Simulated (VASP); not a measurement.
Input for VASP

INCAR:
```
SYSTEM = Ru
PREC = Accurate
ENCUT = 400
EDIFF = 1E-6
NELM = 60
ALGO = Normal
LREAL = .FALSE.
LASPH = .TRUE.
ISMEAR = 1
SIGMA = 0.1
GGA = PE
LMAXMIX = 4
LWAVE = .FALSE.
LCHARG = .FALSE.
ISIF = 2
IMIX = 1
AMIX = 1.2
BMIX = 0.0001
```

KPOINTS:
```
Automatic mesh
0
Gamma
11 11 6
0 0 0
```

POSCAR:
```
Ru
1
    1.3821000000    -2.3938680000     0.0000000000
    1.3821000000     2.3938680000     0.0000000000
    0.0000000000     0.0000000000     4.3656000000
Ru
2
Direct
  0.3333330000   0.6666670000   0.2500000000
  0.6666670000   0.3333330000   0.7500000000
```

POTCAR, in this order: Ru_pv (PBE.64 set). Program: vasp_std.

The resulting files:

File standard output:
```
...
 WARNING: Sub-Space-Matrix is not hermitian in DAV            8
 -1.341146403390565E-004
 WARNING: Sub-Space-Matrix is not hermitian in DAV           11
  1.371399610530075E-004
 WARNING: Sub-Space-Matrix is not hermitian in DAV           16
 -2.043823731632387E-004
 WARNING: Sub-Space-Matrix is not hermitian in DAV           24
  6.614927740340680E-005
 WARNING: Sub-Space-Matrix is not hermitian in DAV            5
 -3.773093413677473E-005
 WARNING: Sub-Space-Matrix is not hermitian in DAV            6
 -9.908856896053783E-005
 WARNING: Sub-Space-Matrix is not hermitian in DAV           17
  5.384748222973056E-005
 WARNING: Sub-Space-Matrix is not hermitian in DAV            6
 -2.184712751907732E-004
 WARNING: Sub-Space-Matrix is not hermitian in DAV           14
 -2.799635361251413E-004
DAV:  60    -0.103847923015E+04   -0.21912E+03   -0.15064E+04  2454   0.164E+03

 -----------------------------------------------------------------------------
|                                                                             |
|           W    W    AA    RRRRR   N    N  II  N    N   GGGG   !!!           |
|           W    W   A  A   R    R  NN   N  II  NN   N  G    G  !!!           |
|           W    W  A    A  R    R  N N  N  II  N N  N  G       !!!           |
|           W WW W  AAAAAA  RRRRR   N  N N  II  N  N N  G  GGG   !            |
|           WW  WW  A    A  R   R   N   NN  II  N   NN  G    G                |
|           W    W  A    A  R    R  N    N  II  N    N   GGGG   !!!           |
|                                                                             |
|     The electronic self-consistency was not achieved in the given           |
|     number of steps (NELM). The forces and other quantities evaluated       |
|     might not be reliable so examine the results carefully. If you find     |
|     spurious results, we suggest increasing NELM, if you were close to      |
|     convergence or switching to a different ALGO or adjusting the           |
|     density mixing parameters otherwise.                                    |
|                                                                             |
 -----------------------------------------------------------------------------

 -----------------------------------------------------------------------------
|                                                                             |
|           W    W    AA    RRRRR   N    N  II  N    N   GGGG   !!!           |
|           W    W   A  A   R    R  NN   N  II  NN   N  G    G  !!!           |
|           W    W  A    A  R    R  N N  N  II  N N  N  G       !!!           |
|           W WW W  AAAAAA  RRRRR   N  N N  II  N  N N  G  GGG   !            |
|           WW  WW  A    A  R   R   N   NN  II  N   NN  G    G                |
|           W    W  A    A  R    R  N    N  II  N    N   GGGG   !!!           |
|                                                                             |
|     Your highest band is occupied at some k-points! Unless you are          |
|     performing a calculation for an insulator or semiconductor, without     |
|     unoccupied bands, you have included TOO FEW BANDS!! Please increase     |
|     the parameter NBANDS in file INCAR to ensure that the highest band      |
|     is unoccupied at all k-points. It is always recommended to include      |
|     a few unoccupied bands to accelerate the convergence of                 |
|     molecular-dynamics runs (even for insulators or semiconductors),        |
|     since the presence of unoccupied bands improves wavefunction            |
|     prediction and helps to suppress 'band-crossings'.                      |
|                                                                             |
 -----------------------------------------------------------------------------

   1 F= -.10384792E+04 E0= -.10384791E+04  d E =-.285840E-03
```

**OUTCAR**
```
------------------------ aborting loop EDIFF was not reached (unconverged)  ----------------------------
  FORCE on cell =-STRESS in cart. coord.  units (eV):
  Direction    XX          YY          ZZ          XY          YZ          ZX
  --------------------------------------------------------------------------------------
  Total     1332.3507083   1332.3513527   1323.7534750      0.0000000      0.0000000     -0.0000000
  in kB    73895.0822368  73895.1179738  73418.2608869      0.0000000      0.0000000     -0.0000000
  external PRESSURE =   73736.1536991 kB  Pullay stress =       0.0000000 kB
  volume of cell :       28.89
      direct lattice vectors                 reciprocal lattice vectors
     1.382100000 -2.393868000  0.000000000     0.361768324 -0.208866988  0.000000000
     1.382100000  2.393868000  0.000000000     0.361768324  0.208866988  0.000000000
     0.000000000  0.000000000  4.365600000     0.000000000  0.000000000  0.229063588
 POSITION                                       TOTAL-FORCE (eV/Angst)
 -----------------------------------------------------------------------------------
      1.38210      0.79796      1.09140        -0.000000      0.000000      0.000000
      1.38210     -0.79796      3.27420         0.000000      0.000000      0.000000
 -----------------------------------------------------------------------------------
    total drift:                                0.000086      0.002293      0.000406
  FREE ENERGIE OF THE ION-ELECTRON SYSTEM (eV)
  ---------------------------------------------------
  free  energy   TOTEN  =     -1038.4792301510 eV

  energy  without entropy=    -1038.4789443113  energy(sigma->0) =    -1038.47913487
```
(Selected blocks of OUTCAR.)

Problem. From input and log, find the fault in this run and mend it.

Solution. The cause: simple mixing (IMIX = 1) with AMIX above 1 overshoots. Convergence was not reached. Against the sound run, the energy per atom (σ→0) drops by 510.042 eV/atom; the pressure increases by 7387.90 GPa. To mend it, remove IMIX, remove AMIX, remove BMIX.

The mended run (PBE GGA, plane waves, VASP's PBE PAW potentials (set 64)) converges, and its OSZICAR ends with
```
   1 F= -.18395620E+02 E0= -.18395683E+02  d E =0.188826E-03
```

The compound is Ru in the hcp structure. The cell was not relaxed at this level. The warning about too few bands came from the diverged density: the mended run has the same 18 bands and does not give it.
